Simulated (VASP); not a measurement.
## Dynamics of TbCo5 at finite temperature

Aim: follow TbCo5 in time and read averages from the run. The start is a cell from a database of measured crystal structures.

Main program and level: VASP 6.6.1; PBEsol, spin-polarised from a ferromagnetic start, 4f electrons in the core; plane waves and PAW (Tb_3, Co).

### Step 1. The starting structure

The structure is hexagonal, space group P6/mmm (No. 191). Conventional cell: a = 4.947 Å, b = 4.947 Å, c = 3.982 Å, α = 90.00°, β = 90.00°, γ = 120.00°. Nearest to Tb lie 18 Co at 2.86 to 3.18 Å. Co has 8 Co at 2.45 to 2.47 Å and 4 Tb at 3.18 Å nearest. Nearest to Co lie 9 Co at 2.45 to 2.86 Å and 3 Tb at 2.86 Å. Farther neighbours are not listed.

Structure file:

```cif
data_structure
_symmetry_space_group_name_H-M 'P 1'
_symmetry_Int_Tables_number 1
_cell_length_a 4.9470
_cell_length_b 4.9470
_cell_length_c 3.9820
_cell_angle_alpha 90.000
_cell_angle_beta 90.000
_cell_angle_gamma 120.000
_cell_volume 84.39
loop_
_atom_site_label
_atom_site_type_symbol
_atom_site_fract_x
_atom_site_fract_y
_atom_site_fract_z
_atom_site_occupancy
Tb1 Tb 0.00000 0.00000 0.00000 1
Co2 Co 0.00000 0.50000 0.50000 1
Co3 Co 0.50000 0.50000 0.50000 1
Co4 Co 0.50000 0.00000 0.50000 1
Co5 Co 0.66667 0.33333 0.00000 1
Co6 Co 0.33333 0.66667 0.00000 1
```

### Step 2. Relax the host

The later steps need the crystal at this functional's own lattice; a raised cutoff keeps the stress reliable while the cell changes.

Contents of INCAR:

```
SYSTEM = TbCo5
PREC = Accurate
ENCUT = 350
EDIFF = 1E-06
NELM = 120
ISMEAR = 1
SIGMA = 0.15
LREAL = .FALSE.
ALGO = Normal
GGA = PS
NBANDS = 42
ISPIN = 2
MAGMOM = 0 2 2 2 2 2
LASPH = .TRUE.
LMAXMIX = 6
LORBIT = 11
LWAVE = .FALSE.
LCHARG = .FALSE.
KPAR = 4
IBRION = 2
NSW = 40
ISIF = 3
EDIFFG = -0.02
POTIM = 0.4
```

Contents of POSCAR:

```
TbCo5
1.0
    4.9470000000      0.0000000000      0.0000000000
   -2.4735000000      4.2842276725      0.0000000000
    0.0000000000      0.0000000000      3.9820000000
Tb Co
1 5
Direct
    0.0000000000      0.0000000000      0.0000000000
    0.0000000000      0.5000000000      0.5000000000
    0.5000000000      0.5000000000      0.5000000000
    0.5000000000      0.0000000000      0.5000000000
    0.6666666667      0.3333333333      0.0000000000
    0.3333333333      0.6666666667      0.0000000000
```

Contents of KPOINTS:

```
Automatic mesh
0
Gamma
6 6 6
0 0 0
```

The projector-augmented-wave data sets are Tb_3 and Co (PBE family, release 64).

Run with:

```bash
$ mpirun -np 4 vasp_std
```

The log of the run:

```text
[banner, memory and clock lines left out]
running    4 mpi-ranks, on    1 nodes
 distrk:  each k-point on    1 cores,    4 groups
 distr:  one band on    1 cores,    1 groups

 POSCAR found type information on POSCAR TbCo
 POSCAR found :  2 types and       6 ions
|                                                                             |
|               ----> ADVICE to this user running VASP <----                  |
|                                                                             |
|     You enforced a specific xc type in the INCAR file but a different       |
|     [... a line on the potential file left out ...]
|     I HOPE YOU KNOW WHAT YOU ARE DOING!                                     |
|                                                                             |

 LDA part: xc-table for (Slater+PW92), standard interpolation
 POSCAR, INCAR and KPOINTS ok, starting setup
 FFT: planning ... GRIDC
 FFT: planning ... GRID_SOFT
 FFT: planning ... GRID
 WAVECAR not read
 entering main loop
       N       E                     dE             d eps       ncg     rms          rms(c)
DAV:   1     0.309078533875E+03    0.30908E+03   -0.17338E+04  4704   0.115E+03
DAV:   2    -0.305247024520E+02   -0.33960E+03   -0.31849E+03  4704   0.302E+02
DAV:   3    -0.523022857224E+02   -0.21778E+02   -0.19844E+02  5270   0.933E+01
DAV:   4    -0.528058097560E+02   -0.50352E+00   -0.50074E+00  5384   0.140E+01
DAV:   5    -0.528248058991E+02   -0.18996E-01   -0.18993E-01  6794   0.224E+00    0.512E+01
DAV:   6    -0.603439429049E+02   -0.75191E+01   -0.10862E+02  5382   0.131E+02    0.442E+01
DAV:   7    -0.574836543876E+02    0.28603E+01   -0.64127E+01  5528   0.140E+02    0.431E+01
DAV:   8    -0.440065959932E+02    0.13477E+02   -0.22165E+01  6216   0.708E+01    0.128E+01
DAV:   9    -0.441487188813E+02   -0.14212E+00   -0.35687E+00  5674   0.227E+01    0.126E+01
DAV:  10    -0.440847680936E+02    0.63951E-01   -0.98100E-01  5498   0.156E+01    0.684E+00
DAV:  11    -0.440766527865E+02    0.81153E-02   -0.42253E-01  5648   0.635E+00    0.268E+00
DAV:  12    -0.440726854424E+02    0.39673E-02   -0.28944E-02  5508   0.152E+00    0.117E+00
DAV:  13    -0.440693443401E+02    0.33411E-02   -0.71752E-03  7778   0.147E+00    0.434E-01
DAV:  14    -0.440699656741E+02   -0.62133E-03   -0.27164E-03  6044   0.576E-01    0.346E-01
DAV:  15    -0.440696765643E+02    0.28911E-03   -0.35150E-04  7132   0.374E-01    0.129E-01
DAV:  16    -0.440696746959E+02    0.18684E-05   -0.14570E-04  6090   0.133E-01    0.569E-02
DAV:  17    -0.440696714853E+02    0.32106E-05   -0.21662E-05  6508   0.869E-02    0.354E-02
DAV:  18    -0.440696697978E+02    0.16875E-05   -0.44522E-06  5210   0.376E-02    0.139E-02
DAV:  19    -0.440696697865E+02    0.11237E-07   -0.11813E-06  2528   0.130E-02
   1 F= -.44069670E+02 E0= -.44066478E+02  d E =-.440697E+02  mag=     7.1272
 curvature:   0.00 expect dE= 0.000E+00 dE for cont linesearch  0.000E+00
 trial: gam= 0.00000 g(F)=  0.299E-45 g(S)=  0.586E+00 ort = 0.000E+00 (trialstep = 0.100E+01)
 search vector abs. value=  0.586E+00
 bond charge predicted
       N       E                     dE             d eps       ncg     rms          rms(c)
DAV:   1    -0.532618661926E+02   -0.91922E+01   -0.98264E+01  5214   0.961E+01    0.315E+01
DAV:   2    -0.542350510577E+02   -0.97318E+00   -0.77951E+01  5348   0.112E+02    0.325E+01
DAV:   3    -0.453521385497E+02    0.88829E+01   -0.29837E+01  5416   0.667E+01    0.162E+01
DAV:   4    -0.447808479563E+02    0.57129E+00   -0.55424E+00  5558   0.420E+01    0.106E+01
DAV:   5    -0.443262520135E+02    0.45460E+00   -0.93412E-01  6492   0.145E+01    0.388E+00
DAV:   6    -0.442431234397E+02    0.83129E-01   -0.20294E-01  6054   0.355E+00    0.299E+00
DAV:   7    -0.442219651189E+02    0.21158E-01   -0.21350E-02  6624   0.150E+00    0.172E+00
DAV:   8    -0.442107700961E+02    0.11195E-01   -0.15390E-02  7164   0.162E+00    0.918E-01
DAV:   9    -0.442093565717E+02    0.14135E-02   -0.54002E-03  5618   0.114E+00    0.354E-01
DAV:  10    -0.442093454646E+02    0.11107E-04   -0.10160E-03  7396   0.407E-01    0.189E-01
DAV:  11    -0.442093279231E+02    0.17542E-04   -0.31821E-04  5190   0.276E-01    0.100E-01
DAV:  12    -0.442093243774E+02    0.35457E-05   -0.54962E-05  6804   0.735E-02    0.542E-02
DAV:  13    -0.442093190852E+02    0.52921E-05   -0.10532E-05  5716   0.359E-02    0.256E-02
DAV:  14    -0.442093179396E+02    0.11456E-05   -0.34786E-06  5332   0.188E-02    0.976E-03
DAV:  15    -0.442093178155E+02    0.12410E-06   -0.67653E-07  2474   0.127E-02
   2 F= -.44209318E+02 E0= -.44207531E+02  d E =-.139648E+00  mag=     6.8021
[...]
3 F= -.44271889E+02 E0= -.44270176E+02  d E =-.202219E+00  mag=     6.9395
[...]
4 F= -.44271812E+02 E0= -.44270107E+02  d E =-.202142E+00  mag=     6.9432
[...]
5 F= -.44271929E+02 E0= -.44270236E+02  d E =-.116618E-03  mag=     6.9427
 trial-energy change:   -0.000117  1 .order   -0.000119   -0.000148   -0.000091
 step:   2.4430(harm=  2.4430)  dis= 0.00000  next Energy=   -44.272006 (dE=-0.194E-03)
 bond charge predicted
       N       E                     dE             d eps       ncg     rms          rms(c)
DAV:   1    -0.442726761844E+02   -0.74724E-03   -0.23795E-02  5050   0.846E-01    0.235E-01
DAV:   2    -0.442724466013E+02    0.22958E-03   -0.26707E-03  5514   0.684E-01    0.261E-01
DAV:   3    -0.442728469567E+02   -0.40036E-03   -0.21163E-03  5458   0.102E+00    0.512E-01
DAV:   4    -0.442720235008E+02    0.82346E-03   -0.10824E-03  5422   0.753E-01    0.788E-02
DAV:   5    -0.442719702984E+02    0.53202E-04   -0.16434E-04  5714   0.995E-02    0.633E-02
DAV:   6    -0.442719481768E+02    0.22122E-04   -0.31975E-05  6086   0.766E-02    0.152E-02
DAV:   7    -0.442719473374E+02    0.83944E-06   -0.76277E-06  5312   0.218E-02
   6 F= -.44271947E+02 E0= -.44270274E+02  d E =-.135418E-03  mag=     6.9418
 curvature:  -1.16 expect dE=-0.166E-03 dE for cont linesearch -0.649E-06
 trial: gam=-0.07193 g(F)=  0.352E-49 g(S)=  0.143E-03 ort =-0.919E-05 (trialstep = 0.123E+01)
 search vector abs. value=  0.145E-03
 reached required accuracy - stopping structural energy minimisation
```

Wall time 3.3 min (4 MPI ranks of AMD EPYC 7R43, shared host); peak memory 0.78 GiB; 13 min of CPU time.

Lines that name or quote the potential files are left out of all logs, and their timing lines are given in words.

From OUTCAR (step 2):

```text
ion  position               nearest neighbor table
   1  0.000  0.000  0.000-   5 2.86   6 2.86   6 2.86   5 2.86   5 2.86   6 2.86   2 3.18   3 3.18
                             2 3.18   2 3.18   2 3.18   3 3.18   3 3.18   3 3.18   4 3.18   4 3.18
   2  0.000  0.500  0.500-   5 2.45   6 2.45   5 2.45   6 2.45   4 2.47   4 2.47   3 2.47   3 2.47
                             1 3.18   1 3.18   1 3.18   1 3.18
   3  0.500  0.500  0.500-   5 2.45   6 2.45   5 2.45   6 2.45   4 2.47   4 2.47   2 2.47   2 2.47
                             1 3.18   1 3.18   1 3.18   1 3.18
   4  0.500  0.000  0.500-   5 2.45   6 2.45   5 2.45   6 2.45   2 2.47   3 2.47   3 2.47   2 2.47
                             1 3.18   1 3.18   1 3.18   1 3.18
   5  0.667  0.333  0.000-   4 2.45   4 2.45   2 2.45   2 2.45   3 2.45   3 2.45   6 2.86   1 2.86
                             6 2.86   1 2.86   1 2.86   6 2.86
   6  0.333  0.667  0.000-   4 2.45   4 2.45   2 2.45   2 2.45   3 2.45   3 2.45   5 2.86   1 2.86
                             5 2.86   1 2.86   1 2.86   5 2.86

  LATTYP: Found a hexagonal cell.
 ALAT       =     4.9470000000
 C/A-ratio  =     0.8049322822

 Subroutine GETGRP returns: Found 24 space group operations
 (whereof 24 operations were pure point group operations)

The static configuration has the point symmetry D_6h.

 Found     28 irreducible k-points:

   k-points           NKPTS =     28   k-points in BZ     NKDIM =     28   number of bands    NBANDS=     42

   dimension x,y,z NGX =    30 NGY =   30 NGZ =   24
   dimension x,y,z NGXF=    60 NGYF=   60 NGZF=   48

   ENCUT  =  350.0 eV  25.72 Ry    5.07 a.u.   7.55  7.55  6.07*2*pi/ulx,y,z

   NELECT =      54.0000    total number of electrons

 k-points in reciprocal lattice and weights: Automatic mesh
   0.00000000  0.00000000  0.00000000       0.005
   0.16666667  0.00000000  0.00000000       0.028
   0.33333333  0.00000000  0.00000000       0.028
   0.50000000  0.00000000  0.00000000       0.014
   0.16666667  0.16666667  0.00000000       0.028
   0.33333333  0.16666667  0.00000000       0.056
   0.33333333  0.33333333  0.00000000       0.009
   0.00000000  0.00000000  0.16666667       0.009
   0.16666667  0.00000000  0.16666667       0.056
[...]
0.33333333  0.16666667  0.50000000       0.056
   0.33333333  0.33333333  0.50000000       0.009

 average (electrostatic) potential at core
       1 -29.5044       2 -80.0250       3 -80.0250       4 -80.0250       5 -80.0252
       6 -80.0252

 E-fermi :   8.2689

 spin component 1
 k-point     1 :       0.0000    0.0000    0.0000
  band No.  band energies     occupation
    ...
     25       7.0108      1.00000
     26       7.0108      1.00000
     27       7.9686      1.00793
     28       7.9712      1.00840
     29       7.9712      1.00840
     30       9.4551     -0.00000
     31       9.6155     -0.00000
     32       9.6155     -0.00000
     33       9.9107     -0.00000
     34      10.4969     -0.00000
    ...

 k-point     2 :       0.1667    0.0000    0.0000
  band No.  band energies     occupation
    ...
     26       6.9849      1.00000
     27       7.5564      1.00000
     28       7.6711      1.00000
     29       7.9719      1.00852
     30       8.1159      1.02707
     31       9.6056     -0.00000
     32       9.6269     -0.00000
     33      10.0773     -0.00000
     34      11.1996     -0.00000
     35      11.3325      0.00000
    ...

 k-point     3 :       0.3333    0.0000    0.0000
  band No.  band energies     occupation
    ...
     26       6.9049      1.00000
     27       6.9092      1.00000
     28       7.0784      1.00000
     29       7.2637      1.00000
     30       7.9734      1.00880
     31       8.7254     -0.00007
     32       9.7641     -0.00000
     33      10.3121     -0.00000
     34      11.2382     -0.00000
     35      11.5326      0.00000
    ...

 k-point     4 :       0.5000    0.0000    0.0000
  band No.  band energies     occupation
    ...
     26       6.8653      1.00000
     27       6.8789      1.00000
     28       6.8796      1.00000
     29       7.0182      1.00000
     30       7.9743      1.00896
     31       8.4176     -0.02417
     32       9.9179     -0.00000
     33      10.4163     -0.00000
     34      11.0952     -0.00000
     35      11.5124      0.00000
    ...

 k-point     5 :       0.1667    0.1667    0.0000
  band No.  band energies     occupation
    ...
     26       6.9278      1.00000
     27       7.0567      1.00000
     28       7.1567      1.00000
     29       7.6670      1.00000
     30       7.9726      1.00864
     31       8.4762     -0.03242
     32       9.9753     -0.00000
     33      10.2986     -0.00000
     34      11.3238      0.00000
     35      11.5006      0.00000
    ...

 k-point     6 :       0.3333    0.1667    0.0000
  band No.  band energies     occupation
    ...
     27       6.8448      1.00000
     28       6.9387      1.00000
     29       7.2059      1.00000
     30       7.9602      1.00659
     31       7.9731      1.00874
     32      10.0583     -0.00000
     33      10.5975     -0.00000
     34      11.2755      0.00000
     35      11.4547      0.00000
     36      12.1937      0.00000
    ...

  Total       -0.0741441     -0.0741441     -0.1057476      0.0000000      0.0000000      0.0000000
  in kB       -1.5090519     -1.5090519     -2.1522772      0.0000000      0.0000000      0.0000000
  external PRESSURE =      -1.7234603 kB  Pullay stress =       0.0000000 kB

  energy-cutoff  :      350.00
  volume of cell :       78.72
      direct lattice vectors                 reciprocal lattice vectors
     4.834338133  0.000000000  0.000000000     0.206853549  0.119426952  0.000000000
    -2.417169067  4.186659634  0.000000000     0.000000000  0.238853904  0.000000000
     0.000000000 -0.000000000  3.889360242     0.000000000 -0.000000000  0.257111694

 POSITION                                       TOTAL-FORCE (eV/Angst)
 -----------------------------------------------------------------------------------
     -2.41717      4.18666      0.00000         0.000000      0.000000     -0.000000
     -1.20858      2.09333      1.94468         0.000000     -0.000000     -0.000000
      1.20858      2.09333      1.94468         0.000000      0.000000     -0.000000
      0.00000      4.18666      1.94468         0.000000      0.000000     -0.000000
      2.41717      1.39555      0.00000         0.000000      0.000000     -0.000000
     -0.00000      2.79111      0.00000        -0.000000     -0.000000      0.000000
 -----------------------------------------------------------------------------------
    total drift:                                0.000000      0.000000      0.000000

  FREE ENERGIE OF THE ION-ELECTRON SYSTEM (eV)
  ---------------------------------------------------
  free  energy   TOTEN  =       -44.2719473374 eV

  energy  without entropy=      -44.2669280998  energy(sigma->0) =      -44.27027426

 reached required accuracy - stopping structural energy minimisation

 total charge
# of ion       s       p       d       tot
------------------------------------------
    1        0.357   6.625   1.360   8.342
    2        0.537   0.520   7.262   8.319
    3        0.537   0.520   7.262   8.319
    4        0.537   0.520   7.262   8.319
    5        0.532   0.502   7.294   8.328
    6        0.532   0.502   7.294   8.328
--------------------------------------------------
tot          3.031   9.190  37.734  49.955

 magnetization (x)
# of ion       s       p       d       tot
------------------------------------------
    1       -0.020  -0.082  -0.227  -0.329
    2       -0.005  -0.034   1.521   1.482
    3       -0.005  -0.034   1.521   1.482
    4       -0.005  -0.034   1.521   1.482
    5        0.004  -0.038   1.492   1.457
    6        0.004  -0.038   1.492   1.457
--------------------------------------------------
tot         -0.028  -0.261   7.320   7.030

[... 6 further parts left out ...]
```

CONTCAR:

```
TbCo5
   1.00000000000000
     4.8343381330931194    0.0000000000000000    0.0000000000000000
    -2.4171690665465597    4.1866596337223321    0.0000000000000000
     0.0000000000000000   -0.0000000000000000    3.8893602421499738
  Tb              Co
     1     5
Direct
     0.0000000000000000    1.0000000000000000    0.0000000000000000
     0.0000000000000000    0.5000000000000000    0.5000000000000000
     0.5000000000000000    0.5000000000000000    0.5000000000000000
     0.5000000000000000    1.0000000000000000    0.5000000000000000
     0.6666666667000030    0.3333333332999970    0.0000000000000000
     0.3333333332999970    0.6666666667000030    0.0000000000000000
```

The data set Tb_3 holds the 4f electrons frozen in the core, so no f bands or f moments appear. The magnetic state follows from one typed start and may not be the lowest. The k-mesh is coarse for a metal. The PAW data sets were made with PBE, which is usual practice but a small mismatch for other functionals. The run keeps the 24 symmetry operations of its start, so it cannot find a distortion of lower symmetry.

Relaxation path:

```
step  energy less that of the first step (eV)  largest force (eV/Å)  pressure (GPa)  volume (Å³)
   1                                   0.0000                0.0000          -10.44        84.39
   2                                  -0.1396                0.0000            7.09        75.75
   3                                  -0.2022                0.0000            0.01        78.64
   4                                  -0.2021                0.0000           -0.24        78.76
   5                                  -0.2023                0.0000           -0.21        78.74
   6                                  -0.2023                0.0000           -0.17        78.72
```

```
conventional cell, symmetrised  before  after  change
                         a (Å)   4.947  4.834  -2.3 %
                         b (Å)   4.947  4.834  -2.3 %
                         c (Å)   3.982  3.889  -2.3 %
              volume (Å³/atom)   14.07  13.12  -6.7 %
```

The relaxed structure:

```xyz
6
Lattice="4.8343 0.0000 0.0000 -2.4172 4.1867 0.0000 0.0000 0.0000 3.8894" Properties=species:S:1:pos:R:3 pbc="T T T"
Tb    0.0000    0.0000    0.0000
Co   -1.2086    2.0933    1.9447
Co    1.2086    2.0933    1.9447
Co    2.4172    0.0000    1.9447
Co    2.4172    1.3956    0.0000
Co    0.0000    2.7911    0.0000
```

This step gave:

```yaml
electronic_cycles: 69
electrons: 54
free_energy_toten: -44.27 eV
energy_at_zero_smearing: -44.27 eV
fermi_energy: 8.269 eV
moment_of_the_cell_from_the_last_line_of_the_log: 6.942 μB
labelled_metallic_from_the_levels_on_this_mesh: yes
```

Spin moment in the PAW sphere by atom:

| atom | spin moment in the PAW sphere (μB) |
| --- | --- |
| Tb1 | -0.33 |
| Co2 | 1.48 |
| Co3 | 1.48 |
| Co4 | 1.48 |
| Co5 | 1.46 |
| Co6 | 1.46 |

The run ended after 6 ionic steps, 0.202 eV below its first step, once forces and stress met EDIFFG = -0.02.

(Part 1 of 4 ends here.)

[Lines on the potential files, build, host, timing and source positions are cut from VASP's logs without a mark.]

[Logs are printed without paths, hosts, clocks, repeated set-up lines and the standing remarks that a program may print on its own settings, such as how far it seeks lower states.]

[Hosts, paths, dates, database ids (printed as entryN), source tags and the programs' standing remarks are cut or masked in the printed files.]

[Runs that stopped without an error message from VASP are left out.]
